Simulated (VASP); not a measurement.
Computed with PBEsol GGA, VASP's PBE PAW potentials (set 64) (plane waves; VASP).

VASP input:

INCAR:
```
# general
SYSTEM  = CoO
PREC    = Accurate
ENCUT   = 520   # plane-wave cut-off (eV)
LREAL   = .False.   # projection in real space or not
LASPH   = .True.   # aspherical one-centre terms
ICHARG  = 11   # fixed density

# electronic loop
EDIFF   = 1E-7
NELM    = 100   # most electronic steps
ALGO    = Normal
LMAXMIX = 4

# smearing
ISMEAR  = 0
SIGMA   = 0.05

# functional
GGA     = PS

# spin
ISPIN   = 2   # spin-polarised
MAGMOM  = 1.5 1.5 0.1 0.1

# output
LWAVE   = .False.
LCHARG  = .False.
LORBIT  = 11   # lm-projected
```

### POSCAR
```
CoO
1
    2.8427035861    -0.0000000000     0.0000000000
   -1.4213517930     2.4618538337     0.0000000000
    0.0000000000     0.0000000000     5.6055724939
Co O
2 2
Direct
  0.6666670000   0.3333330000   0.9789447378
  0.3333330000   0.6666670000   0.4789447378
  0.6666670000   0.3333330000   0.6462552622
  0.3333330000   0.6666670000   0.1462552622
```

### KPOINTS
```
k-points along high-symmetry lines
10
Line-mode
Reciprocal
  0.000000   0.000000   0.000000 ! GAMMA
  0.500000   0.000000   0.000000 ! M

  0.500000   0.000000   0.000000 ! M
  0.333333   0.333333   0.000000 ! K

  0.333333   0.333333   0.000000 ! K
  0.000000   0.000000   0.000000 ! GAMMA

  0.000000   0.000000   0.000000 ! GAMMA
  0.000000   0.000000   0.500000 ! A

  0.000000   0.000000   0.500000 ! A
  0.500000   0.000000   0.500000 ! L

  0.500000   0.000000   0.500000 ! L
  0.333333   0.333333   0.500000 ! H

  0.333333   0.333333   0.500000 ! H
  0.000000   0.000000   0.500000 ! A

  0.500000   0.000000   0.500000 ! L
  0.500000   0.000000   0.000000 ! M

  0.333333   0.333333   0.500000 ! H
  0.333333   0.333333   0.000000 ! K
```

POTCAR, in this order: Co O (PBE.64 set). Program: vasp_std. Read from the step before: CHGCAR.

The run wrote:

### OUTCAR
```
 ion  position               nearest neighbor table
   1  0.667  0.333  0.979-   3 1.86   4 1.89   4 1.89   4 1.89
   2  0.333  0.667  0.479-   4 1.86   3 1.89   3 1.89   3 1.89
   3  0.667  0.333  0.646-   1 1.86   2 1.89   2 1.89   2 1.89
   4  0.333  0.667  0.146-   2 1.86   1 1.89   1 1.89   1 1.89
  LATTYP: Found a hexagonal cell.
 ALAT       =     2.8427035861
 C/A-ratio  =     1.9719159329
 Subroutine PRICEL returns:
 Original cell was already a primitive cell.
 Subroutine GETGRP returns: Found 12 space group operations
The static configuration has the point symmetry C_3v.
 The point group associated with its full space group is C_6v.
The dynamic configuration has the point symmetry C_3v.
The overall configuration has the point symmetry C_3v.
 Subroutine INISYM returns: Found 12 space group operations
   k-points           NKPTS =     90   k-points in BZ     NKDIM =     90   number of bands    NBANDS=     21
   number of dos      NEDOS =    301   number of ions     NIONS =      4
   total plane-waves  NPLWV =  24192
   dimension x,y,z NGX =    24 NGY =   24 NGZ =   42
   dimension x,y,z NGXF=    48 NGYF=   48 NGZF=   84
   ions per type =               2   2
   PREC   = accura    normal or accurate (medium, high low for compatibility)
   ISTART =      0    job   : 0-new  1-cont  2-samecut
   ICHARG =     11    charge: 1-file 2-atom 10-const
   ISPIN  =      2    spin polarized calculation?
   LNONCOLLINEAR =      F non collinear calculations
   LSORBIT =      F    spin-orbit coupling
   INIWAV =      1    electr: 0-lowe 1-rand  2-diag
   ENCUT  =  520.0 eV  38.22 Ry    6.18 a.u.   5.29  5.29 10.42*2*pi/ulx,y,z
   NELM   =    100;   NELMIN=  2; NELMDL= -5     # of ELM steps
   EDIFF  = 0.1E-06   stopping-criterion for ELM
   LREAL  =      F    real-space projection
   NLSPLINE    = F    spline interpolate recip. space projectors
   LMAXMIX     =    4 max onsite mixed and CHGCAR
   VOSKOWN=      0    Vosko Wilk Nusair interpolation
   EDIFFG = 0.1E-05   stopping-criterion for IOM
   NSW    =      0    number of steps for IOM
   NBLOCK =      1;   KBLOCK =      1    inner block; outer block
   IBRION =     -1    ionic relax: 0-MD 1-quasi-New 2-CG
   NFREE  =      0    steps in history (QN), initial steepest desc. (CG)
   ISIF   =      2    stress and relaxation
   ISYM   =      2    0-nonsym 1-usesym 2-fastsym
   TEIN   =    0.0    initial temperature
   TEBEG  =    0.0;   TEEND  =   0.0 temperature during run
   SMASS  =  -3.00    Nose mass-parameter (am)
   PSTRESS=    0.0 pullay stress
   NELECT =      30.0000    total number of electrons
   EFERMI =   0.00;   METHOD = LEGACY
   ISMEAR =     0;   SIGMA  =   0.05  broadening in eV -4-tet -1-fermi 0-gaus
   IALGO  =     38    algorithm
   LDIAG  =      T    sub-space diagonalisation (order eigenvalues)
   IMIX   =      4    mixing-type and parameters
     AMIX     =   0.40;   BMIX     =  1.00
     AMIX_MAG =   1.60;   BMIX_MAG =  1.00
     AMIN     =   0.10
   GGA     = PS    functional components
   VOSKOWN =     0    Vosko Wilk Nusair interpolation
   LHFCALC =     F    Hartree Fock is set to
   LHFONE  =     F    Hartree Fock one center treatment
   AEXX    =    0.0000 exact exchange contribution
   IVDW    =     0    specifies the selected vdW correction
   LEPSILON=     F    determine dielectric tensor
   LRPA    =     F    only Hartree local field effects (RPA)
  energy-cutoff  :      520.00
  volume of cell :       39.23
      direct lattice vectors                 reciprocal lattice vectors
     2.842703586  0.000000000  0.000000000     0.351777795  0.203098979  0.000000000
    -1.421351793  2.461853834  0.000000000     0.000000000  0.406197958  0.000000000
     0.000000000  0.000000000  5.605572494     0.000000000  0.000000000  0.178393911
 k-point     1 :   0.0000 0.0000 0.0000  plane waves:    1053
 k-point     2 :   0.0556 0.0000 0.0000  plane waves:    1053
 k-point     3 :   0.1111 0.0000 0.0000  plane waves:    1067
 k-point     4 :   0.1667 0.0000 0.0000  plane waves:    1071
 k-point     5 :   0.2222 0.0000 0.0000  plane waves:    1067
...
```

OSZICAR:
```
       N       E                     dE             d eps       ncg     rms          rms(c)
DAV:   1     0.230158379842E+03    0.23016E+03   -0.14876E+04  7568   0.180E+03
DAV:   2    -0.382547361783E+01   -0.23398E+03   -0.21738E+03  7975   0.369E+02
DAV:   3    -0.274007885648E+02   -0.23575E+02   -0.22464E+02  8568   0.133E+02
DAV:   4    -0.279687408345E+02   -0.56795E+00   -0.56650E+00  8325   0.217E+01
DAV:   5    -0.279829899066E+02   -0.14249E-01   -0.14248E-01 10060   0.315E+00
DAV:   6    -0.279834483181E+02   -0.45841E-03   -0.45841E-03  9079   0.498E-01
DAV:   7    -0.279834724312E+02   -0.24113E-04   -0.24113E-04 10765   0.888E-02
DAV:   8    -0.279834725697E+02   -0.13850E-06   -0.13886E-06  7860   0.807E-03
DAV:   9    -0.279834725706E+02   -0.89767E-09   -0.14376E-08  5408   0.113E-03
   1 F= -.27983473E+02 E0= -.27981914E+02  d E =-.311710E-02  mag=     3.2934
```

OUTCAR:
```



 magnetization (x)

# of ion       s       p       d       tot
------------------------------------------
    1        0.015   0.031   1.478   1.525
    2        0.015   0.031   1.478   1.525
    3        0.017   0.132   0.000   0.149
    4        0.017   0.132   0.000   0.149
--------------------------------------------------
tot          0.064   0.326   2.956   3.347
```
(Selected blocks of OUTCAR.)

OUTCAR:
```
 val. band max:        7.5048743339   @ k =   0.2593   0.2593   0.0000

 cond. band min:       7.5128984563   @ k =   0.3333   0.3333   0.3333



 spin component 1

 k-point     1 :       0.0000    0.0000    0.0000
  band No.  band energies     occupation
      1     -13.4314      1.00000
      2     -12.7642      1.00000
      3      -0.9273      1.00000
      4       0.1304      1.00000
      5       1.5477      1.00000
      6       1.5477      1.00000
      7       2.0856      1.00000
      8       2.0857      1.00000
      9       4.7541      1.00000
     10       5.3498      1.00000
     11       5.3498      1.00000
     12       5.6901      1.00000
     13       5.6901      1.00000
     14       6.9844      1.00000
     15       7.0718      1.00000
     16       7.0718      1.00000
     17       8.2947      0.00000
     18       8.2947      0.00000
     19       8.9960      0.00000
     20      13.8093      0.00000
     21      14.7884      0.00000

 k-point     2 :       0.0556    0.0000    0.0000
  band No.  band energies     occupation
      1     -13.4043      1.00000
      2     -12.7472      1.00000
      3      -0.8782      1.00000
      4       0.1499      1.00000
      5       1.4612      1.00000
      6       1.5473      1.00000
      7       2.0318      1.00000
      8       2.0934      1.00000
      9       4.7247      1.00000
     10       5.3075      1.00000
     11       5.3450      1.00000
     12       5.6858      1.00000
     13       5.6953      1.00000
     14       7.0128      1.00000
     15       7.0644      1.00000
     16       7.0900      1.00000
     17       8.1765      0.00000
     18       8.3002      0.00000
     19       9.1123      0.00000
     20      13.8419      0.00000
     21      14.9507      0.00000

 k-point     3 :       0.1111    0.0000    0.0000
  band No.  band energies     occupation
      1     -13.3256      1.00000
      2     -12.6979      1.00000
...
```

The density is held fixed in this step, so its total energy and stress have no physical meaning. The moments were started parallel, and other spin orders were not tried in this run. The cobalt moments of about 1.5 μB are far below those of high-spin Co²⁺ (three unpaired electrons), which is the usual state in tetrahedral sites, so this low-moment state and its small cell shouldn't be taken for the ground state. The run gives a metal: the printed band edges are only the levels next to the Fermi level, not a gap.

The structure was generated: CoO was put into the wurtzite type (P6_3mc), which need not be its known phase. It was relaxed first, which changed the volume by -13 %.
